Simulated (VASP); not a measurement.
Here is a VASP 6.6.1 calculation.

File INCAR:

```
  PREC = Accurate
  ENCUT = 520
  EDIFF = 1E-7
  ISMEAR = -1
  SIGMA = 0.05
  LREAL = False
  LASPH = True
  NELM = 60
  ALGO = Normal
  ISIF = 2
  LWAVE = False
  LCHARG = True
  GGA = PE
  LELF = True
  LVHAR = True
  NBANDS = 26
```

Contents of KPOINTS:

```
regular mesh
0
Gamma
  6 6 9
```

Contents of POSCAR:

```
CsRu2
1.0
    4.9841158000      0.0000000000      0.0000000000
    0.0000000000      4.9841158000      0.0000000000
    0.0000000000      0.0000000000      3.0646455100
Cs Ru
1 2
Direct
    0.0000000000      0.0000000000      0.0000000000
    0.5000000000      0.0000000000      0.5000000000
    0.0000000000      0.5000000000      0.5000000000
```

Potentials or basis: VASP PAW PBE potentials, release 64 (Cs_sv, Ru_pv).

Launch:

```console
$ cat potpaw_PBE.64/Cs_sv/POTCAR potpaw_PBE.64/Ru_pv/POTCAR > POTCAR
$ mpirun -np 1 vasp_std > vasp.out
```

Task: Estimate the band gap on the k mesh.

Result: None (metal or under the smearing width).

Task: Estimate the pressure.

Result: -4.7 GPa.

Stress tensor (GPa, compression positive):
```
-6.69  0.00  0.00
 0.00 -6.69  0.00
 0.00  0.00 -0.57
```

The run has no spin-orbit coupling, so splittings on Cs are missing.

Time and hardware: the PBE single point behind this (3 atoms in its input) took 29 s on one MPI rank of Intel Xeon 6975P-C (Granite Rapids). The host was shared with other jobs, which can slow a run.
